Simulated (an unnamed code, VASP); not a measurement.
# WS2: VASP beside the unnamed code

Wanted: the spread between two codes on one cell, functional and k mesh. The cell is taken from a series of runs on this material, whose earlier steps may have relaxed, scaled, displaced or heated it; both programs get it as it stands.

Calculated with the unnamed code; plane waves, with VASP 6.6.1 beside it; HSE06.

## 1. Starting point

The cell holds 3 atoms: 1 W and 2 S. Cell: a = 3.188 Å, b = 3.152 Å, c = 29.500 Å, α = 90.0°, β = 90.0°, γ = 120.4°. Vacuum lies along c.

Coordinates:

```xyz
3
Lattice="3.1877 0.0000 0.0000 -1.5938 2.7192 0.0000 0.0000 0.0000 29.5000" Properties=species:S:1:pos:R:3
W     0.0000    1.8097   14.7500
S     1.5938    0.9080   16.3297
S     1.5938    0.9080   13.1703
```

## 2. VASP: single point, HSE06

A single point takes one fixed geometry, so differences don't come from the geometry; what else differs is listed under the comparison.

Lines of VASP's logs that name or quote its potential files are left out.

The run reads the wave functions of an earlier VASP run, which isn't shown here.

Contents of INCAR:

```
SYSTEM = WS2
PREC = Accurate
ENCUT = 400
EDIFF = 1E-06
NELM = 100
ISMEAR = 0
SIGMA = 0.01
LREAL = .FALSE.
ALGO = Normal
LHFCALC = .TRUE.
AEXX = 0.25
GGA = PE
HFSCREEN = 0.208
LASPH = .TRUE.
NBANDS = 15
PRECFOCK = Fast
LORBIT = 11
LWAVE = .FALSE.
LCHARG = .FALSE.
KPAR = 4
NCORE = 2
ISIF = 2
LDIPOL = .TRUE.
IDIPOL = 3
DIPOL = 0.5 0.5 0.5
LVHAR = .TRUE.
```

Contents of POSCAR:

```
WS2
1.0
    3.1876840329      0.0000000000      0.0000000000
   -1.5938420165      2.7192061215      0.0000000000
    0.0000000000      0.0000000000     29.5000000000
W S
1 2
Direct
    0.3327589141      0.6655178281      0.5000000000
    0.6669538763      0.3339077526      0.5535507440
    0.6669538763      0.3339077526      0.4464492560
```

Contents of KPOINTS:

```
Automatic mesh
0
Gamma
6 6 1
0 0 0
```

Potentials, in the order of the species: W and S (PBE family, release 64).

The run is started by

```sh
$ mpirun -np 8 vasp_std
```

Numbers of over 12 decimals in the logs are rounded to 6 here.

The program printed:

```text
[banner, memory and clock lines left out]
running    8 mpi-ranks, on    1 nodes
 distrk:  each k-point on    2 cores,    4 groups
 distr:  one band on    2 cores,    1 groups

 POSCAR found type information on POSCAR W S
 POSCAR found :  2 types and       3 ions
 LDA part: xc-table for (Slater+PW92), standard interpolation
 found WAVECAR, reading the header
 POSCAR, INCAR and KPOINTS ok, starting setup
 FFT: planning ... GRIDC
 FFT: planning ... GRID_SOFT
 FFT: planning ... GRID
 reading WAVECAR
 the WAVECAR file was read successfully
 initial charge from wavefunction
 entering main loop
       N       E                     dE             d eps       ncg     rms          rms(c)
DAV:   1    -0.282194689467E+02   -0.28219E+02   -0.86348E-01   481   0.115E+01    0.875E+00
DAV:   2    -0.282157622573E+02    0.37067E-02   -0.26115E-02   446   0.109E+00    0.508E+00
DAV:   3    -0.282152337567E+02    0.52850E-03   -0.54649E-03   544   0.489E-01    0.296E+00
DAV:   4    -0.282144742968E+02    0.75946E-03   -0.93663E-04   509   0.232E-01    0.180E+00
DAV:   5    -0.282144253903E+02    0.48906E-04   -0.56663E-04   558   0.142E-01    0.105E+00
DAV:   6    -0.282144016762E+02    0.23714E-04   -0.70092E-05   524   0.714E-02    0.588E-01
DAV:   7    -0.282144030933E+02   -0.14172E-05   -0.22124E-05   530   0.311E-02    0.344E-01
DAV:   8    -0.282144054041E+02   -0.23108E-05   -0.28308E-06   502   0.121E-02    0.209E-01
DAV:   9    -0.282144079375E+02   -0.25334E-05   -0.12195E-06   447   0.717E-03    0.125E-01
DAV:  10    -0.282144097676E+02   -0.18302E-05   -0.37343E-07   391   0.447E-03    0.727E-02
DAV:  11    -0.282144110313E+02   -0.12637E-05   -0.16439E-07   433   0.290E-03    0.439E-02
DAV:  12    -0.282144119159E+02   -0.88458E-06   -0.66407E-08   391   0.174E-03
   1 F= -.28214412E+02 E0= -.28214412E+02  d E =-.267577E-39
```

From OUTCAR (step 2):

```text
ion  position               nearest neighbor table
   1  0.333  0.666  0.500-   2 2.41   3 2.41   2 2.42   3 2.42   2 2.42   3 2.42
   2  0.667  0.334  0.554-   1 2.41   1 2.42   1 2.42
   3  0.667  0.334  0.446-   1 2.41   1 2.42   1 2.42

  LATTYP: Found a base centered orthorhombic cell.
 ALAT       =     3.1876840329
 B/A-ratio  =     1.7060700455
 C/A-ratio  =     9.2543676524

 Subroutine GETGRP returns: Found  4 space group operations
 (whereof  4 operations were pure point group operations)

The static configuration has the point symmetry C_2v.

 Found     13 irreducible k-points:

   k-points           NKPTS =     13   k-points in BZ     NKDIM =     36   number of bands    NBANDS=     15

   dimension x,y,z NGX =    24 NGY =   24 NGZ =  192
   dimension x,y,z NGXF=    48 NGYF=   48 NGZF=  384

   ENCUT  =  400.0 eV  29.40 Ry    5.42 a.u.   5.20  5.14 48.11*2*pi/ulx,y,z

   NELECT =      18.0000    total number of electrons

 k-points in reciprocal lattice and weights: Automatic mesh
   0.00000000  0.00000000  0.00000000       0.028
   0.16666667  0.00000000  0.00000000       0.111
   0.33333333  0.00000000  0.00000000       0.111
   0.50000000  0.00000000  0.00000000       0.056
   0.00000000  0.16666667  0.00000000       0.056
   0.16666667  0.16666667  0.00000000       0.111
   0.33333333  0.16666667  0.00000000       0.111
   0.50000000  0.16666667  0.00000000       0.111
  -0.33333333  0.16666667  0.00000000       0.056
   0.00000000  0.33333333  0.00000000       0.056
   0.16666667  0.33333333  0.00000000       0.111
   0.33333333  0.33333333  0.00000000       0.056
   0.00000000  0.50000000  0.00000000       0.028

  exchange ACFDT corr.  =         0.00000000  see jH, gK, PRB 81, 115126

 dipolmoment           0.000000      0.000000     -0.000000 electrons x Angstroem

 average (electrostatic) potential at core
       1 -44.9228       2 -91.2762       3 -91.2762

 E-fermi :  -3.5920

 k-point     1 :       0.0000    0.0000    0.0000
  band No.  band energies     occupation
    ...
      5      -6.8043      2.00000
      6      -6.2404      2.00000
      7      -5.5073      2.00000
      8      -5.3928      2.00000
      9      -3.8928      2.00000
     10      -0.0794      0.00000
     11      -0.0268      0.00000
     12       0.0177      0.00000
     13       0.1424      0.00000
     14       1.9849      0.00000
    ...

 k-point     2 :       0.1667    0.0000    0.0000
  band No.  band energies     occupation
    ...
      5      -7.3072      2.00000
      6      -6.3752      2.00000
      7      -6.0961      2.00000
      8      -5.4175      2.00000
      9      -4.2475      2.00000
     10      -0.7622      0.00000
     11      -0.2630      0.00000
     12      -0.1270      0.00000
     13       0.7527      0.00000
     14       2.6624      0.00000
    ...

 k-point     3 :       0.3333    0.0000    0.0000
  band No.  band energies     occupation
    ...
      5      -8.8122      2.00000
      6      -7.0717      2.00000
      7      -6.0493      2.00000
      8      -5.4605      2.00000
      9      -5.1406      2.00000
     10      -0.5146      0.00000
     11      -0.4259      0.00000
     12       0.7756      0.00000
     13       1.6855      0.00000
     14       3.8293      0.00000
    ...

  Total       -1.8028555     -0.7807394     -2.1821378      0.0000000      0.0000000      0.0000000
  in kB      -11.2961927     -4.8918967    -13.6726703      0.0000000      0.0000000      0.0000000
  external PRESSURE =      -9.9535866 kB  Pullay stress =       0.0000000 kB

  energy-cutoff  :      400.00
  volume of cell :      255.71
      direct lattice vectors                 reciprocal lattice vectors
     3.187684033  0.000000000  0.000000000     0.313707378  0.183877197  0.000000000
    -1.593842017  2.719206122  0.000000000     0.000000000  0.367754394  0.000000000
     0.000000000  0.000000000 29.500000000     0.000000000  0.000000000  0.033898305

 POSITION                                       TOTAL-FORCE (eV/Angst)
 -----------------------------------------------------------------------------------
      0.00000      1.80968     14.75000        -0.000000      0.017020      0.000000
      1.59384      0.90796     16.32975         0.000000     -0.008510     -0.684143
      1.59384      0.90796     13.17025         0.000000     -0.008510      0.684143
 -----------------------------------------------------------------------------------
    total drift:                                0.000000     -0.000078      0.000000

  FREE ENERGIE OF THE ION-ELECTRON SYSTEM (eV)
  ---------------------------------------------------
  free  energy   TOTEN  =       -28.2144119159 eV

  energy  without entropy=      -28.2144119159  energy(sigma->0) =      -28.21441192

 vacuum level on the upper side and lower side of the slab         2.377         2.377

 total charge
# of ion       s       p       d       tot
------------------------------------------
    1        0.648   0.731   4.438   5.817
    2        1.354   2.363   0.000   3.718
    3        1.354   2.363   0.000   3.718
--------------------------------------------------
tot          3.357   5.458   4.438  13.252

[... 3 further parts left out ...]
```

(Part 1 of 2 ends here.)

[Lines on the potential files, build, host, timing and source positions are cut from VASP's logs without a mark.]

[Logs are printed without paths, hosts, clocks, repeated set-up lines and the standing remarks that a program may print on its own settings, such as how far it seeks lower states.]

[Hosts, paths, dates, database ids (printed as entryN), source tags and the programs' standing remarks are cut or masked in the printed files.]

[VASP runs that did not converge can be left out without a line of their own.]
